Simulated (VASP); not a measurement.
# AlGaN₂: band offset of GaN and AlN

AlGaN₂, interface, 32 atoms in the cell. PBE, superlattice band alignment; PAW potentials Al, Ga_d, N (PBE set).

Materials: GaN, AlN; Interface: (110); Units of each material: 4.

## Input

INCAR.step1:
```
SYSTEM = AlGaN2
PREC = Accurate ; ENCUT = 600
EDIFF = 1E-7 ; ISMEAR = 0
SIGMA = 0.05 ; ALGO = Normal
LREAL = .False. ; LASPH = .True.
NELM = 100 ; LWAVE = .False.
LCHARG = .False. ; IBRION = 2
NSW = 30 ; ISIF = 3
EDIFFG = -0.005 ; KPAR = 4
```

INCAR.step2:
```
SYSTEM = AlGaN2
PREC = Accurate ; ENCUT = 500
EDIFF = 1E-6 ; ISMEAR = 0
SIGMA = 0.05 ; ALGO = Normal
LREAL = .False. ; LASPH = .True.
NELM = 100 ; LWAVE = .False.
LCHARG = .False. ; LVHAR = .True.
KPAR = 4
```

INCAR.step3, as INCAR.step2 but for:
```
- ENCUT = 500
- LVHAR = .True.
+ ENCUT = 600
+ IBRION = 2
+ NSW = 30
+ ISIF = 3
+ LATTICE_CONSTRAINTS = .FALSE. .FALSE. .TRUE.
+ EDIFFG = -0.01
```

INCAR.step5:
```
SYSTEM = AlGaN2
PREC = Accurate ; ENCUT = 500
EDIFF = 1E-5 ; ISMEAR = 0
SIGMA = 0.05 ; ALGO = Normal
LREAL = .False. ; LASPH = .True.
NELM = 100 ; LWAVE = .False.
LCHARG = .False. ; LVHAR = .True.
LHFCALC = .True. ; AEXX = 0.25
HFSCREEN = 0.2 ; GGA = PE
PRECFOCK = Fast ; KPAR = 4
```

INCAR.step7:
```
SYSTEM = AlGaN2
PREC = Accurate ; ENCUT = 500
EDIFF = 1E-6 ; ISMEAR = 0
SIGMA = 0.05 ; ALGO = Normal
LREAL = .False. ; LASPH = .True.
NELM = 100 ; LWAVE = .False.
LCHARG = .False. ; LVHAR = .True.
KPAR = 4 ; NCORE = 1
IBRION = 2 ; NSW = 25
ISIF = 2 ; EDIFFG = -0.03
```

KPOINTS.step1:
```
k-points
0
Gamma
  9 9 9
```

KPOINTS.step2:
```
k-points
0
Gamma
  4 6 6
```

KPOINTS.step3:
```
k-points
0
Gamma
  4 6 7
```

KPOINTS.step5:
```
k-points
0
Gamma
  4 5 5
```

KPOINTS.step6:
```
k-points
0
Gamma
  4 5 6
```

KPOINTS.step7:
```
k-points
0
Gamma
  4 6 1
```

POSCAR.step1:
```
GaN
1.0
    0.0000000000      2.2535006100      2.2535006100
    2.2535006100      0.0000000000      2.2535006100
    2.2535006100      2.2535006100      0.0000000000
Ga N
1 1
Direct
    0.0000000000      0.0000000000      0.0000000000
    0.7500000000      0.7500000000      0.7500000000
```

POSCAR.step2:
```
GaN
1.0
    4.5481838048      0.0000000000      0.0000000000
    0.0000000000      3.2160516105      0.0000000000
    0.0000000000      0.0000000000      3.2160516105
Ga N
2 2
Direct
    0.0000000000      0.0000000000      0.0000000000
    0.5000000000      0.5000000000      0.5000000000
    0.2500000000      0.5000000000      0.0000000000
    0.7500000000      0.0000000000      0.5000000000
```

POSCAR.step3:
```
AlN
1.0
    4.5481838048      0.0000000000      0.0000000000
    0.0000000000      3.2160516105      0.0000000000
    0.0000000000      0.0000000000      2.8487414440
Al N
2 2
Direct
    0.0000000000      0.0000000000      0.0000000000
    0.5000000000      0.5000000000      0.5000000000
    0.2500000000      0.5000000000      0.0000000000
    0.7500000000      0.0000000000      0.5000000000
```

POSCAR.step4:
```
AlN
1.0
    4.5481838048      0.0000000000      0.0000000000
    0.0000000000      3.2160516105      0.0000000000
    0.0000000000      0.0000000000      3.0713744005
Al N
2 2
Direct
    0.0022737950      0.0000000000      0.0000000000
    0.5022737950      0.5000000000      0.5000000000
    0.2477262050      0.5000000000      0.0000000000
    0.7477262050      0.0000000000      0.5000000000
```

POSCAR.step7:
```
AlGaN2
1.0
    4.5481838048      0.0000000000      0.0000000000
    0.0000000000      3.2160516105      0.0000000000
    0.0000000000      0.0000000000     25.1497040440
Ga N Al
8 16 8
Direct
    0.0000000000      0.0000000000      0.0000000000
    0.5000000000      0.5000000000      0.0639381600
    0.0000000000      0.0000000000      0.1278763200
    0.5000000000      0.5000000000      0.1918144800
    0.0000000000      0.0000000000      0.2557526410
    0.5000000000      0.5000000000      0.3196908010
    0.0000000000      0.0000000000      0.3836289610
    0.5000000000      0.5000000000      0.4475671210
    0.2500000000      0.5000000000      0.0000000000
    0.7500000000      0.0000000000      0.0639381600
    0.2500000000      0.5000000000      0.1278763200
    0.7500000000      0.0000000000      0.1918144800
    0.2500000000      0.5000000000      0.2557526410
    0.7500000000      0.0000000000      0.3196908010
    0.2500000000      0.5000000000      0.3836289610
    0.7500000000      0.0000000000      0.4475671210
    0.2477262050      0.5000000000      0.5115052810
    0.7477262050      0.0000000000      0.5725671210
    0.2477262050      0.5000000000      0.6336289610
    0.7477262050      0.0000000000      0.6946908010
    0.2477262050      0.5000000000      0.7557526410
    0.7477262050      0.0000000000      0.8168144800
    0.2477262050      0.5000000000      0.8778763200
    0.7477262050      0.0000000000      0.9389381600
    0.0022737950      0.0000000000      0.5115052810
    0.5022737950      0.5000000000      0.5725671210
    0.0022737950      0.0000000000      0.6336289610
    0.5022737950      0.5000000000      0.6946908010
    0.0022737950      0.0000000000      0.7557526410
    0.5022737950      0.5000000000      0.8168144800
    0.0022737950      0.0000000000      0.8778763200
    0.5022737950      0.5000000000      0.9389381600
```

Commands (each step's output is kept before the next begins):
```
cat potpaw_PBE.64/Ga_d/POTCAR potpaw_PBE.64/N/POTCAR > POTCAR
cp INCAR.step1 INCAR
cp KPOINTS.step1 KPOINTS
cp POSCAR.step1 POSCAR
mpirun -np 4 vasp_std > vasp.out
rm WAVECAR CHG
cp INCAR.step2 INCAR
cp KPOINTS.step2 KPOINTS
cp POSCAR.step2 POSCAR
mpirun -np 4 vasp_std > vasp.out
cat potpaw_PBE.64/Al/POTCAR potpaw_PBE.64/N/POTCAR > POTCAR
rm WAVECAR CHG
cp INCAR.step3 INCAR
cp KPOINTS.step3 KPOINTS
cp POSCAR.step3 POSCAR
mpirun -np 4 vasp_std > vasp.out
rm WAVECAR CHG
cp INCAR.step2 INCAR
cp POSCAR.step4 POSCAR
mpirun -np 4 vasp_std > vasp.out
cat potpaw_PBE.64/Ga_d/POTCAR potpaw_PBE.64/N/POTCAR > POTCAR
rm WAVECAR CHG
cp INCAR.step5 INCAR
cp KPOINTS.step5 KPOINTS
cp POSCAR.step2 POSCAR
mpirun -np 4 vasp_std > vasp.out
cat potpaw_PBE.64/Al/POTCAR potpaw_PBE.64/N/POTCAR > POTCAR
rm WAVECAR CHG
cp KPOINTS.step6 KPOINTS
cp POSCAR.step4 POSCAR
mpirun -np 4 vasp_std > vasp.out
cat potpaw_PBE.64/Ga_d/POTCAR potpaw_PBE.64/N/POTCAR potpaw_PBE.64/Al/POTCAR > POTCAR
rm WAVECAR CHG
cp INCAR.step7 INCAR
cp KPOINTS.step7 KPOINTS
cp POSCAR.step7 POSCAR
mpirun -np 4 vasp_std > vasp.out
```

## Result

- Valence offset, second less first (eV): -0.52
- Conduction offset, second less first (eV): 1.01
- Valence offset by core potentials (eV): -0.52
- Valence offset with HSE06 edges (eV): -0.61
- Conduction offset with HSE06 edges (eV): 0.90
- Type: I
- Second's layer height over the first's: 0.955

GaN and AlN:

| Quantity | GaN | AlN |
|---|---|---|
| Gap (eV) | 1.55 | 3.07 |
| Gap under HSE06 (eV) | 2.79 | 4.30 |

Limits: the second material is strained onto the first one's lattice, and spin-orbit coupling is left out.

VASP 6.6.1 took 2031 s on 4 cores (AMD EPYC 7R13 (Zen 3)), a shared host.
